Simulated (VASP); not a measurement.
All values below come from r2SCAN meta-GGA, VASP's PBE PAW potentials (set 64) (plane waves; VASP).

A VASP calculation is set up with these files.

### KPOINTS
```
Automatic mesh
0
Gamma
6 6 6
0 0 0
```

POSCAR:
```
InSb
1.0
  0.0000000000   3.2400000000   3.2400000000
  3.2400000000   0.0000000000   3.2400000000
  3.2400000000   3.2400000000   0.0000000000
In Sb
1 1
Cart
  0.0000000000   0.0000000000   0.0000000000
  1.6200000000   1.6200000000   1.6200000000
```

**INCAR**
```
ALGO = Normal   # blocked Davidson
NELM = 100
SYSTEM = InSb
ISIF = 3   # ions, shape and volume
PREC = Accurate
ISMEAR = 0   # Gaussian
LREAL = .FALSE.   # projection in real space or not
LMIXTAU = .TRUE.
LCHARG = .FALSE.
ENCUT = 400
SIGMA = 0.05
LMAXMIX = 4   # l cut-off of mixed one-centre charges
LASPH = .TRUE.   # aspherical one-centre terms
METAGGA = R2SCAN
NSW = 60   # most ionic steps
EDIFF = 1E-6   # SCF stop (eV)
EDIFFG = -0.01   # ionic stop
LWAVE = .FALSE.
IBRION = 2
```

POTCAR, in this order: In_d Sb (PBE.64 set). Program: vasp_std.

The resulting files:

### OSZICAR
```
       N       E                     dE             d eps       ncg     rms          rms(c)
DAV:   1     0.608346667530E+02    0.60835E+02   -0.72228E+03   416   0.115E+03
DAV:   2    -0.445627001593E+02   -0.10540E+03   -0.10312E+03   441   0.300E+02
DAV:   3    -0.516199342799E+02   -0.70572E+01   -0.68693E+01   536   0.841E+01
DAV:   4    -0.518151852968E+02   -0.19525E+00   -0.19517E+00   552   0.169E+01
DAV:   5    -0.518192060378E+02   -0.40207E-02   -0.40206E-02   553   0.179E+00    0.546E+00
DAV:   6    -0.487645515475E+02    0.30547E+01   -0.17020E+00   496   0.289E+01    0.294E+00
DAV:   7    -0.486481006120E+02    0.11645E+00   -0.49594E-01   421   0.104E+01    0.148E+00
DAV:   8    -0.488060297527E+02   -0.15793E+00   -0.35609E-01   431   0.671E+00    0.954E-01
DAV:   9    -0.487109843442E+02    0.95045E-01   -0.38383E-02   446   0.258E+00    0.641E-01
DAV:  10    -0.487229213335E+02   -0.11937E-01   -0.84785E-03   446   0.100E+00    0.105E+00
DAV:  11    -0.487318560789E+02   -0.89347E-02   -0.37493E-02   424   0.177E+00    0.308E-01
DAV:  12    -0.487337764999E+02   -0.19204E-02   -0.59400E-03   491   0.490E-01    0.237E-01
DAV:  13    -0.487342339228E+02   -0.45742E-03   -0.16768E-04   482   0.107E-01    0.282E-01
DAV:  14    -0.487328685113E+02    0.13654E-02   -0.65359E-04   449   0.224E-01    0.335E-01
DAV:  15    -0.487322141274E+02    0.65438E-03   -0.38330E-04   466   0.256E-01    0.650E-01
DAV:  16    -0.487338954979E+02   -0.16814E-02   -0.10291E-03   416   0.345E-01    0.110E+00
DAV:  17    -0.487339476026E+02   -0.52105E-04   -0.76510E-05   531   0.102E-01    0.887E-01
DAV:  18    -0.487344460353E+02   -0.49843E-03   -0.50361E-04   421   0.302E-01    0.370E-01
DAV:  19    -0.487343637415E+02    0.82294E-04   -0.20550E-04   451   0.136E-01    0.964E-02
DAV:  20    -0.487344709797E+02   -0.10724E-03   -0.44216E-05   416   0.823E-02    0.388E-02
DAV:  21    -0.487344726185E+02   -0.16388E-05   -0.43043E-05   441   0.835E-02    0.219E-02
DAV:  22    -0.487344750518E+02   -0.24333E-05   -0.68406E-06   451   0.264E-02    0.219E-02
DAV:  23    -0.487344742644E+02    0.78733E-06   -0.28990E-06   416   0.178E-02
   1 F= -.48734474E+02 E0= -.48734473E+02  d E =-.487345E+02
       N       E                     dE             d eps       ncg     rms          rms(c)
DAV:   1    -0.491109950177E+02   -0.37652E+00   -0.10602E+01   521   0.705E+01    0.388E+00
DAV:   2    -0.487930556192E+02    0.31794E+00   -0.67236E-01   526   0.182E+01    0.144E+00
DAV:   3    -0.487356613245E+02    0.57394E-01   -0.16418E-01   499   0.860E+00    0.616E-01
DAV:   4    -0.487447384051E+02   -0.90771E-02   -0.15382E-02   429   0.116E+00    0.743E-01
DAV:   5    -0.487440342256E+02    0.70418E-03   -0.10090E-03   539   0.289E-01    0.860E-01
DAV:   6    -0.487430623755E+02    0.97185E-03   -0.97438E-03   426   0.527E-01    0.114E+00
DAV:   7    -0.487368154523E+02    0.62469E-02   -0.15493E-02   416   0.137E+00    0.176E+00
DAV:   8    -0.487305230065E+02    0.62924E-02   -0.92390E-04   504   0.346E-01    0.450E-01
DAV:   9    -0.487447678536E+02   -0.14245E-01   -0.18945E-02   416   0.182E+00    0.426E+00
DAV:  10    -0.487445466746E+02    0.22118E-03   -0.62235E-04   610   0.319E-01    0.360E+00
DAV:  11    -0.487443617568E+02    0.18492E-03   -0.92657E-05   436   0.847E-02    0.340E+00
DAV:  12    -0.487440119013E+02    0.34986E-03   -0.84743E-04   512   0.521E-01    0.663E-01
DAV:  13    -0.487442239155E+02   -0.21201E-03   -0.40398E-04   421   0.208E-01    0.765E-02
DAV:  14    -0.487442366286E+02   -0.12713E-04   -0.24039E-05   529   0.428E-02    0.638E-02
DAV:  15    -0.487442438759E+02   -0.72473E-05   -0.12346E-05   431   0.418E-02    0.571E-02
DAV:  16    -0.487442471718E+02   -0.32959E-05   -0.12686E-06   402   0.131E-02    0.369E-02
DAV:  17    -0.487442466329E+02    0.53888E-06   -0.66662E-07   278   0.923E-03
   2 F= -.48744247E+02 E0= -.48744065E+02  d E =-.977237E-02
       N       E                     dE             d eps       ncg     rms          rms(c)
DAV:   1    -0.487798534712E+02   -0.35606E-01   -0.89862E-01   521   0.190E+01    0.126E+00
DAV:   2    -0.487501110146E+02    0.29742E-01   -0.68432E-02   511   0.608E+00    0.413E-01
DAV:   3    -0.487454658992E+02    0.46451E-02   -0.11886E-02   506   0.235E+00    0.223E-01
DAV:   4    -0.487458177928E+02   -0.35189E-03   -0.24970E-03   421   0.503E-01    0.186E-01
DAV:   5    -0.487447764134E+02    0.10414E-02   -0.23939E-03   416   0.519E-01    0.656E-02
DAV:   6    -0.487448494958E+02   -0.73082E-04   -0.44685E-03   416   0.758E-01    0.391E-02
DAV:   7    -0.487459918622E+02   -0.11424E-02   -0.56011E-04   416   0.242E-01    0.249E-02
DAV:   8    -0.487460720639E+02   -0.80202E-04   -0.82580E-05   416   0.986E-02    0.139E-02
DAV:   9    -0.487460838735E+02   -0.11810E-04   -0.15687E-05   456   0.472E-02    0.778E-03
DAV:  10    -0.487460858440E+02   -0.19704E-05   -0.82997E-07   343   0.991E-03    0.604E-03
DAV:  11    -0.487460850078E+02    0.83616E-06   -0.13090E-07   223   0.534E-03
   3 F= -.48746085E+02 E0= -.48745885E+02  d E =-.116107E-01
```

File OUTCAR:
```
------------------------ aborting loop because EDIFF is reached ----------------------------------------
  FORCE on cell =-STRESS in cart. coord.  units (eV):
  Direction    XX          YY          ZZ          XY          YZ          ZX
  --------------------------------------------------------------------------------------
  Total        0.0073203      0.0073203      0.0073203     -0.0000000      0.0000000     -0.0000000
  in kB        0.1665137      0.1665137      0.1665137     -0.0000000      0.0000000     -0.0000000
  external PRESSURE =       0.1665137 kB  Pullay stress =       0.0000000 kB
  volume of cell :       70.44
      direct lattice vectors                 reciprocal lattice vectors
     0.000000000  3.277829214  3.277829214    -0.152539979  0.152539979  0.152539979
     3.277829214 -0.000000000  3.277829214     0.152539979 -0.152539979  0.152539979
     3.277829214  3.277829214 -0.000000000     0.152539979  0.152539979 -0.152539979
  FREE ENERGIE OF THE ION-ELECTRON SYSTEM (eV)
  ---------------------------------------------------
  free  energy   TOTEN  =       -48.7460850078 eV

  energy  without entropy=      -48.7456845950  energy(sigma->0) =      -48.74588480

 reached required accuracy - stopping structural energy minimisation
```
(Selected blocks of OUTCAR.)

**CONTCAR**
```
InSb
   1.00000000000000
     0.0000000000000000    3.2778292136957057    3.2778292136957057
     3.2778292136957057   -0.0000000000000000    3.2778292136957057
     3.2778292136957057    3.2778292136957057   -0.0000000000000000
  In              Sb
     1     1
Direct
     0.0000000000000000    0.0000000000000000    0.0000000000000000
     0.2500000000000000    0.2500000000000000    0.2500000000000000
```

**OUTCAR**
```
 val. band max:        4.5792267113   @ k =   0.0000   0.0000   0.0000

 cond. band min:       5.3218681309   @ k =   0.5000   0.0000   0.0000


 Fermi energy:         4.5877123134

 k-point     1 :       0.0000    0.0000    0.0000
  band No.  band energies     occupation
      1     -10.4723      2.00000
      2     -10.4723      2.00000
      3     -10.4723      2.00000
      4     -10.3810      2.00000
      5     -10.3810      2.00000
      6      -6.3357      2.00000
      7       4.5577      1.60359
      8       4.5577      1.60337
      9       4.5577      1.60337
     10       4.5792      1.18968
     11       7.7762      0.00000
     12       7.7763      0.00000
     13       7.7763      0.00000

 k-point     2 :       0.1667    0.0000    0.0000
  band No.  band energies     occupation
      1     -10.4835      2.00000
      2     -10.4671      2.00000
      3     -10.4671      2.00000
      4     -10.3812      2.00000
      5     -10.3812      2.00000
      6      -6.0856      2.00000
      7       2.1420      2.00000
      8       4.2314      2.00000
      9       4.2315      2.00000
     10       5.7382      0.00000
     11       8.2287      0.00000
     12       8.2288      0.00000
     13       8.5391      0.00000

 k-point     3 :       0.3333    0.0000    0.0000
  band No.  band energies     occupation
      1     -10.5056      2.00000
      2     -10.4577      2.00000
      3     -10.4576      2.00000
      4     -10.3805      2.00000
      5     -10.3805      2.00000
      6      -5.4419      2.00000
      7      -0.0442      2.00000
      8       3.7539      2.00000
      9       3.7540      2.00000
     10       5.4813      0.00000
     11       8.6457      0.00000
     12       8.6458      0.00000
     13      10.6639      0.00000

 k-point     4 :       0.5000    0.0000    0.0000
  band No.  band energies     occupation
      1     -10.5163      2.00000
      2     -10.4537      2.00000
      3     -10.4536      2.00000
...
```

The lines "val. band max" and "cond. band min" don't give the gap here: at Γ, the tenth band lies just above the ninth and is partly filled by the smearing, so it is counted as a valence band. Energy and stress use the plane-wave basis of the starting cell. Unless said otherwise, spin-orbit coupling is left out, though it shifts the bands of the heavy elements here.

The compound is InSb in the zinc blende structure. This run relaxes it. Symmetry was kept, so distortions that lower it aren't found.
